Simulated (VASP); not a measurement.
Input:

```xyz
3
Lattice="3.7439 0.0000 0.0000 -1.8720 3.2423 0.0000 0.0000 0.0000 6.7326" Properties=species:S:1:pos:R:3 pbc="T T T"
Co     0.0000     0.0000     0.0000
Br     0.0000     2.1615     1.4251
Br     1.8720     1.0808     5.3075
```

Computed with PBE GGA, VASP's PBE PAW potentials (set 64) (plane waves; VASP). Numerical set-up: 400 eV cut-off, 6×6×3 Γ-centred mesh, Gaussian smearing of 0.050 eV, potentials Co Br.

The run has a spin-polarised start. Without a dispersion term in the relaxation, distances and binding between the weakly bound layers, chains or molecules are unreliable, and so is what depends on them. Other spin orders were not tried in this run.

Predict the cell moment, energy per atom (σ→0).

The cell moment is 3.00 μB and the energy per atom (σ→0) is -3.752 eV/atom.

Give the moment on each site (PAW-sphere projection).

| site | moment (μB) |
|---|---|
| Co1 | 2.46 |
| Br2 | 0.19 |
| Br3 | 0.19 |

The structure comes from a computed database's CoBr2 entry (P-3m1); how it stands against other phases isn't given here. It was relaxed first, which changed the volume by +5 %.
